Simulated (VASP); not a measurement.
All values below come from PBE GGA, VASP's PBE PAW potentials (set 64) (plane waves; VASP 6.6.1).

VASP ran on this input.

### INCAR
```
! general
SYSTEM  = Pd(111) slab
PREC    = Normal
ENCUT   = 400
LREAL   = .False.
LASPH   = .True.

! electronic loop
EDIFF   = 1E-6
NELM    = 100
NELMIN  = 4
ALGO    = Normal
LMAXMIX = 4

! smearing
ISMEAR  = 1
SIGMA   = 0.1

! functional
GGA     = PE

! output
LWAVE   = .False.
LCHARG  = .False.
LORBIT  = 11
LVHAR   = .True.

! other
LDIPOL  = .True.
IDIPOL  = 3
DIPOL   = 0.5 0.5 0.5
```

### KPOINTS
```
Automatic mesh
0
Gamma
11 11 1
0 0 0
```

### POSCAR
```
Pd(111) slab
1
    2.7882083665     0.0000000000     0.0000000000
   -1.3941046901     2.4146598372     0.0000000000
    0.0000000000     0.0000000000    31.1407835985
Pd
7
Direct
  0.0000000000   1.0000000000   0.2805818639
  0.6666670000   0.3333330000   0.3539643567
  0.3333330000   0.6666670000   0.4268889108
  0.0000000000   0.0000000000   0.5000000000
  0.6666670000   0.3333330000   0.5731110892
  0.3333330000   0.6666670000   0.6460356433
  0.0000000000   0.0000000000   0.7194181361
```

POTCAR, in this order: Pd (PBE.64 set). Program: vasp_std. Read from the step before: WAVECAR.

**Question.** What will the output report for the number of irreducible k-points (NKPTS), largest plane-wave count, number of space-group operations, FFT grid (NGX, NGY, NGZ)?

**Answer.** 
| Item | Result |
|---|---|
| number of irreducible k-points (NKPTS) | 16 |
| largest plane-wave count | 3862 |
| number of space-group operations | 12 |
| FFT grid (NGX, NGY, NGZ) | 14 × 14 × 160 |

The cell is a thin slab with vacuum, built from Pd (fcc): (111) face.
